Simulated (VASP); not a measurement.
These are PBE GGA, VASP's PBE PAW potentials (set 64) (plane waves; VASP) values and carry that method's errors.

The input files of a VASP run:

INCAR:
```
ISMEAR=0   ! Gaussian
SIGMA=0.05   ! width (eV)
LREAL=Auto   ! projection in real space or not
LCHARG=F
NUPDOWN=1
LHYPERFINE=T
SYSTEM=In31P32
LORBIT=11
LASPH=T   ! aspherical one-centre terms
LWAVE=T
LMAXMIX=4   ! l cut-off of mixed one-centre charges
ISYM=0
PREC=Normal
GGA=PE   ! PBE
EDIFF=1E-6
NELMIN=4
NELM=100
ALGO=Fast
ISPIN=2
ENCUT=400   ! plane-wave cut-off (eV)
NELECT=255.0
MAGMOM=63*0.0159
```

**POSCAR**
```
In31P32
1
   11.9995217332     0.0000000000     0.0000000000
    0.0000000000    11.9995217332     0.0000000000
    0.0000000000     0.0000000000    11.9995217332
In P
31 32
Direct
  0.4999216483   0.0006677932   0.0003948160
  0.7488567547   0.2510832306   0.9993900846
  0.7490025587   0.9991624831   0.2510346760
  0.0005595557   0.0000587384   0.0001611964
  0.2512079903   0.2511853430   0.0005539643
  0.4999572399   0.5003748486   0.0003676744
  0.7490291514   0.7488418660   0.0003726959
  0.2511710215   0.0005095699   0.2512319005
  0.5059493734   0.2559567970   0.2560881531
  0.7442263588   0.4937215514   0.2558315755
  0.4999987234   0.0003835055   0.5003461028
  0.7441331443   0.2559508956   0.4939962280
  0.7488055962   0.0005213138   0.7489958927
  0.0000433362   0.4994697323   0.0005508076
  0.2513189969   0.7488614406   0.9997301379
  0.0006644666   0.2511445294   0.2512334211
  0.2556050839   0.5056148573   0.2557291122
  0.4944394914   0.7446201175   0.2555100189
  0.9997555409   0.0007895960   0.4997306818
  0.2558711588   0.2558983687   0.5058312507
  0.7445686184   0.7445545391   0.5056501244
  0.2511532883   0.9995377195   0.7488497609
  0.4942653641   0.2557763558   0.7443467038
  0.7447983859   0.5051273233   0.7449311857
  0.9995412517   0.7488284120   0.2511989426
  0.9998935045   0.5003898220   0.5001361905
  0.2551544121   0.7449224044   0.4942465269
  0.9995319713   0.2510584639   0.7488737369
  0.2555281394   0.4939004190   0.7447381504
  0.5057244611   0.7448220665   0.7451516277
  0.0004011792   0.7487980431   0.7487608226
  0.6247978047   0.1257571844   0.1257766820
  0.8743594060   0.3750961721   0.1257013658
  0.8741684171   0.1257824821   0.3751621904
  0.1255850325   0.1255388919   0.1254887022
  0.3753897055   0.3753874985   0.1269075045
  0.6249050518   0.6247160058   0.1269129089
  0.8748372680   0.8744693532   0.1253133414
  0.3752944080   0.1268457083   0.3754140889
  0.6135532178   0.3865670875   0.3865589052
  0.8731271827   0.6246674389   0.3752489083
  0.6248150342   0.1269863981   0.6247238949
  0.8732888355   0.3752944658   0.6246063367
  0.8747710654   0.1253339968   0.8746064710
  0.1256033431   0.6244905240   0.1256449724
  0.3755421883   0.8747973317   0.1256884015
  0.1267689773   0.3754540421   0.3755348024
  0.3852698236   0.6150213672   0.3855373228
  0.6245901333   0.8733582755   0.3754860868
  0.1256600293   0.1256895928   0.6244715347
  0.3860232507   0.3862919766   0.6142343894
  0.6150184368   0.6149423855   0.6154744807
  0.8745684287   0.8747623553   0.6243399206
  0.3754590244   0.1257729459   0.8744184939
  0.6244761772   0.3753462103   0.8734927281
  0.8747981591   0.6241173716   0.8747298882
  0.1251433193   0.8749218160   0.3756024844
  0.1269002286   0.6246276266   0.6247854248
  0.3754278165   0.8732408401   0.6247705793
  0.1254137497   0.3753464374   0.8746234953
  0.3752926211   0.6246394033   0.8733434506
  0.6244090266   0.8750378339   0.8752159524
  0.1255440698   0.8744158344   0.8746441291
```

KPOINTS:
```
Automatic mesh
0
Gamma
1 1 1
0 0 0
```

POTCAR, in this order: In P (PBE.64 set). Program: vasp_gam. Read from the step before: WAVECAR.

Output of the run:

File OSZICAR:
```
       N       E                     dE             d eps       ncg     rms          rms(c)
DAV:   1    -0.250527598169E+03   -0.25053E+03   -0.12716E-04   872   0.239E-02    0.302E-02
RMM:   2    -0.250527561220E+03    0.36950E-04   -0.10367E-04   708   0.129E-02    0.164E-02
RMM:   3    -0.250527570845E+03   -0.96254E-05   -0.29639E-05   702   0.807E-03    0.119E-02
RMM:   4    -0.250527569506E+03    0.13391E-05   -0.97378E-06   633   0.425E-03    0.378E-03
RMM:   5    -0.250527569651E+03   -0.14545E-06   -0.33328E-06   527   0.244E-03
   1 F= -.25052757E+03 E0= -.25050847E+03  d E =-.382066E-01  mag=     1.0000
```

OUTCAR:
```
------------------------ aborting loop because EDIFF is reached ----------------------------------------
  FORCE on cell =-STRESS in cart. coord.  units (eV):
  Direction    XX          YY          ZZ          XY          YZ          ZX
  --------------------------------------------------------------------------------------
  Total       12.0832483     12.0261419     12.1211645     -0.0585349      0.0361975     -0.1951235
  in kB       11.2047578     11.1518032     11.2399173     -0.0542792      0.0335658     -0.1809374
  external PRESSURE =      11.1988261 kB  Pullay stress =       0.0000000 kB
  volume of cell :     1727.79
      direct lattice vectors                 reciprocal lattice vectors
    11.999521733  0.000000000  0.000000000     0.083336655  0.000000000  0.000000000
     0.000000000 11.999521733  0.000000000     0.000000000  0.083336655  0.000000000
     0.000000000  0.000000000 11.999521733     0.000000000  0.000000000  0.083336655
 POSITION                                       TOTAL-FORCE (eV/Angst)
 -----------------------------------------------------------------------------------
      5.99882      0.00801      0.00474         0.005842     -0.004990     -0.003326
      8.98592      3.01288     11.99220         0.008069     -0.017080      0.007463
      8.98767     11.98947      3.01230        -0.000104      0.013775     -0.011035
      0.00671      0.00070      0.00193        -0.003732     -0.007076     -0.007852
      3.01438      3.01410      0.00665        -0.002789     -0.004271     -0.008213
      5.99925      6.00426      0.00441        -0.001285     -0.001470      0.003502
      8.98799      8.98574      0.00447         0.006663     -0.007074     -0.001024
      3.01393      0.00611      3.01466        -0.009070     -0.001154     -0.001444
      6.07115      3.07136      3.07294        -0.002754     -0.016312     -0.023315
      8.93036      5.92442      3.06986        -0.002057      0.007740     -0.001118
      5.99975      0.00460      6.00391        -0.003652     -0.003508     -0.003109
      8.92924      3.07129      5.92772         0.003864     -0.001066     -0.000899
      8.98531      0.00626      8.98759         0.013779     -0.010719      0.001268
      0.00052      5.99340      0.00661        -0.006914      0.013738     -0.011345
      3.01571      8.98598     11.99628        -0.006983      0.002721      0.005697
      0.00797      3.01361      3.01468        -0.011886     -0.001211     -0.008016
      3.06714      6.06714      3.06863        -0.005871     -0.004672     -0.007201
      5.93304      8.93509      3.06600         0.003526     -0.002760      0.006957
     11.99659      0.00947      5.99653        -0.002149     -0.004531      0.013024
      3.07033      3.07066      6.06973        -0.003938     -0.005450      0.004893
      8.93447      8.93430      6.06756        -0.006140     -0.001011     -0.001460
      3.01372     11.99397      8.98584        -0.005635      0.002571      0.007588
      5.93095      3.06919      8.93180        -0.005230      0.008211     -0.003676
      8.93722      6.06129      8.93882        -0.005520      0.006078     -0.003993
     11.99402      8.98558      3.01427         0.009284      0.002486     -0.002365
     11.99824      6.00444      6.00140         0.000690      0.005297      0.002652
      3.06173      8.93871      5.93072         0.010445     -0.010092      0.001093
     11.99391      3.01258      8.98613         0.002497     -0.003999     -0.005896
      3.06622      5.92657      8.93650         0.008443      0.003623     -0.013380
      6.06845      8.93751      8.94146         0.002933     -0.001273     -0.006541
      0.00481      8.98522      8.98477        -0.007628      0.004499      0.013128
      7.49727      1.50903      1.50926        -0.002149     -0.005911      0.003957
     10.49189      4.50097      1.50836         0.009009      0.004453     -0.005173
     10.48960      1.50933      4.50177         0.010645     -0.005730     -0.000814
      1.50696      1.50641      1.50580        -0.004759     -0.008171      0.000852
      4.50450      4.50447      1.52283         0.003243     -0.001989     -0.000853
      7.49856      7.49629      1.52289         0.004153      0.003432     -0.001799
     10.49763     10.49321      1.50370         0.013715      0.014013     -0.011997
      4.50335      1.52209      4.50479         0.009316      0.002684      0.002185
      7.36235      4.63862      4.63852         0.005404      0.006518      0.000730
     10.47711      7.49571      4.50281         0.001805     -0.004197      0.000931
      7.49748      1.52378      7.49639        -0.001556     -0.004251      0.006022
     10.47905      4.50335      7.49498         0.003368     -0.003494     -0.002272
     10.49683      1.50395     10.49486         0.012731     -0.011737      0.012521
      1.50718      7.49359      1.50768        -0.006211      0.005509     -0.001850
      4.50633     10.49715      1.50820        -0.004304     -0.002731     -0.015644
      1.52117      4.50527      4.50624        -0.008790      0.000388      0.002366
      4.62305      7.37996      4.62626         0.014970     -0.012955      0.014413
      7.49478     10.47988      4.50565         0.001106      0.004416      0.003345
      1.50786      1.50822      7.49336        -0.006617     -0.004636      0.009871
      4.63209      4.63532      7.37052         0.004143      0.002460      0.001828
      7.37993      7.37901      7.38540        -0.012324     -0.003538     -0.016802
     10.49440     10.49673      7.49178         0.005092      0.008147      0.016546
      4.50533      1.50922     10.49260        -0.010848     -0.015249      0.008347
      7.49342      4.50398     10.48149        -0.003452      0.002672      0.002513
     10.49716      7.48911     10.49634         0.006783      0.025194      0.004429
      1.50166     10.49864      4.50705        -0.006501      0.007876     -0.006271
      1.52274      7.49523      7.49713        -0.006258      0.008297      0.002556
      4.50495     10.47847      7.49695        -0.001348      0.008013      0.001459
      1.50491      4.50398     10.49506        -0.004392     -0.001757      0.012946
      4.50333      7.49537     10.47970        -0.003164      0.003556      0.008131
      7.49261     10.50004     10.50217         0.005102      0.000839     -0.005078
      1.50647     10.49257     10.49531        -0.010610      0.016853      0.010549
 -----------------------------------------------------------------------------------
    total drift:                                0.027836      0.013171      0.001359
  FREE ENERGIE OF THE ION-ELECTRON SYSTEM (eV)
  ---------------------------------------------------
  free  energy   TOTEN  =      -250.5275696513 eV

  energy  without entropy=     -250.4893630504  energy(sigma->0) =     -250.50846635

 total charge

# of ion       s       p       d       tot
------------------------------------------
    1        1.174   1.367   0.216   2.757
    2        1.168   1.368   0.216   2.752
    3        1.168   1.367   0.216   2.751
    4        1.166   1.361   0.213   2.741
    5        1.168   1.368   0.216   2.752
    6        1.165   1.370   0.215   2.751
    7        1.168   1.366   0.215   2.749
    8        1.168   1.368   0.216   2.752
    9        1.174   1.349   0.211   2.734
   10        1.174   1.350   0.211   2.735
   11        1.165   1.369   0.215   2.750
   12        1.174   1.350   0.211   2.736
   13        1.168   1.366   0.215   2.749
   14        1.174   1.366   0.216   2.756
   15        1.168   1.367   0.215   2.750
   16        1.168   1.368   0.216   2.752
   17        1.174   1.353   0.212   2.739
   18        1.174   1.353   0.212   2.739
   19        1.174   1.366   0.216   2.757
   20        1.174   1.351   0.211   2.736
   21        1.174   1.353   0.212   2.738
...
```
(Selected blocks of OUTCAR.)

The cell is charged, with a uniform compensating background.  The supercell is sampled at Γ alone, which is coarse: total energies, pressure and levels can be off, energies of defects by several tenths of an eV.

The cell is a supercell with a defect, built from InP (zinc blende): vac_In, charge -2.
